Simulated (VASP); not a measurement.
A convergence study with VASP on TiN (rock salt): one setting is varied, all else stays as given below, so the limit is that of these other settings.

```
CELL_PARAMETERS angstrom
      0.00000     2.12000     2.12000
      2.12000     0.00000     2.12000
      2.12000     2.12000     0.00000
ATOMIC_POSITIONS crystal
  Ti 0.00000 0.00000 0.00000
  N  0.50000 0.50000 0.50000
```

These are PBEsol GGA, VASP's PBE PAW potentials (set 64) (plane waves; VASP 6.6.1) values and carry that method's errors. The tightest run used: 700 eV cut-off, 25×25×25 Γ-centred mesh, tetrahedra with Blöchl corrections, potentials Ti_sv N.

Q: The settings run are 3×3×3 mesh; 4×4×4 mesh; 5×5×5 mesh; 6×6×6 mesh; 7×7×7 mesh; 8×8×8 mesh; 9×9×9 mesh; 10×10×10 mesh; 11×11×11 mesh; 12×12×12 mesh; 13×13×13 mesh; 14×14×14 mesh; 15×15×15 mesh; 16×16×16 mesh; 17×17×17 mesh; 18×18×18 mesh; 19×19×19 mesh; 20×20×20 mesh; 21×21×21 mesh; 22×22×22 mesh; 23×23×23 mesh; 24×24×24 mesh; 25×25×25 mesh. From which on does the stress (every component) stay within 0.2 GPa of the tightest run?

A: From 7×7×7 mesh on: it is off by 0.02 there and by no more than 0.2 in any finer run, while 6×6×6 mesh is off by 0.24.
```json
[
 {"setting": "3×3×3 mesh", "E (eV/atom)": "-10.4797", "pressure (GPa)": "-8.87", "irreducible k-points": "4", "difference judged (GPa)": "1.92"},
 {"setting": "4×4×4 mesh", "E (eV/atom)": "-10.4262", "pressure (GPa)": "-7.85", "irreducible k-points": "8", "difference judged (GPa)": "0.90"},
 {"setting": "5×5×5 mesh", "E (eV/atom)": "-10.3965", "pressure (GPa)": "-7.20", "irreducible k-points": "10", "difference judged (GPa)": "0.25"},
 {"setting": "6×6×6 mesh", "E (eV/atom)": "-10.3984", "pressure (GPa)": "-7.20", "irreducible k-points": "16", "difference judged (GPa)": "0.24"},
 {"setting": "7×7×7 mesh", "E (eV/atom)": "-10.3895", "pressure (GPa)": "-6.93", "irreducible k-points": "20", "difference judged (GPa)": "0.02"},
 {"setting": "8×8×8 mesh", "E (eV/atom)": "-10.3883", "pressure (GPa)": "-6.95", "irreducible k-points": "29", "difference judged (GPa)": "0.00"},
 {"setting": "9×9×9 mesh", "E (eV/atom)": "-10.3886", "pressure (GPa)": "-6.95", "irreducible k-points": "35", "difference judged (GPa)": "0.00"},
 {"setting": "10×10×10 mesh", "E (eV/atom)": "-10.3887", "pressure (GPa)": "-6.95", "irreducible k-points": "47", "difference judged (GPa)": "0.01"},
 {"setting": "11×11×11 mesh", "E (eV/atom)": "-10.3890", "pressure (GPa)": "-6.96", "irreducible k-points": "56", "difference judged (GPa)": "0.01"},
 {"setting": "12×12×12 mesh", "E (eV/atom)": "-10.3883", "pressure (GPa)": "-6.95", "irreducible k-points": "72", "difference judged (GPa)": "0.00"},
 {"setting": "13×13×13 mesh", "E (eV/atom)": "-10.3889", "pressure (GPa)": "-6.95", "irreducible k-points": "84", "difference judged (GPa)": "0.00"},
 {"setting": "14×14×14 mesh", "E (eV/atom)": "-10.3888", "pressure (GPa)": "-6.95", "irreducible k-points": "104", "difference judged (GPa)": "0.00"},
 {"setting": "15×15×15 mesh", "E (eV/atom)": "-10.3884", "pressure (GPa)": "-6.94", "irreducible k-points": "120", "difference judged (GPa)": "0.01"},
 {"setting": "16×16×16 mesh", "E (eV/atom)": "-10.3891", "pressure (GPa)": "-6.96", "irreducible k-points": "145", "difference judged (GPa)": "0.01"},
 {"setting": "17×17×17 mesh", "E (eV/atom)": "-10.3889", "pressure (GPa)": "-6.96", "irreducible k-points": "165", "difference judged (GPa)": "0.01"},
 {"setting": "18×18×18 mesh", "E (eV/atom)": "-10.3886", "pressure (GPa)": "-6.95", "irreducible k-points": "195", "difference judged (GPa)": "0.00"},
 {"setting": "19×19×19 mesh", "E (eV/atom)": "-10.3888", "pressure (GPa)": "-6.95", "irreducible k-points": "220", "difference judged (GPa)": "0.00"},
 {"setting": "20×20×20 mesh", "E (eV/atom)": "-10.3887", "pressure (GPa)": "-6.95", "irreducible k-points": "256", "difference judged (GPa)": "0.00"},
 {"setting": "21×21×21 mesh", "E (eV/atom)": "-10.3888", "pressure (GPa)": "-6.95", "irreducible k-points": "286", "difference judged (GPa)": "0.00"},
 {"setting": "22×22×22 mesh", "E (eV/atom)": "-10.3887", "pressure (GPa)": "-6.95", "irreducible k-points": "328", "difference judged (GPa)": "0.00"},
 {"setting": "23×23×23 mesh", "E (eV/atom)": "-10.3887", "pressure (GPa)": "-6.95", "irreducible k-points": "364", "difference judged (GPa)": "0.00"},
 {"setting": "24×24×24 mesh", "E (eV/atom)": "-10.3888", "pressure (GPa)": "-6.96", "irreducible k-points": "413", "difference judged (GPa)": "0.00"},
 {"setting": "25×25×25 mesh", "E (eV/atom)": "-10.3887", "pressure (GPa)": "-6.95", "irreducible k-points": "455", "difference judged (GPa)": "0.00"}
]
```

Left out are rungs that failed or repeat a setting and relaxations that didn't move; long series are thinned to 24 rows.

The compound is TiN in the rock salt structure. The cell was not relaxed at this level. The electron count is odd and the run is not spin-polarised, which forces a metal.
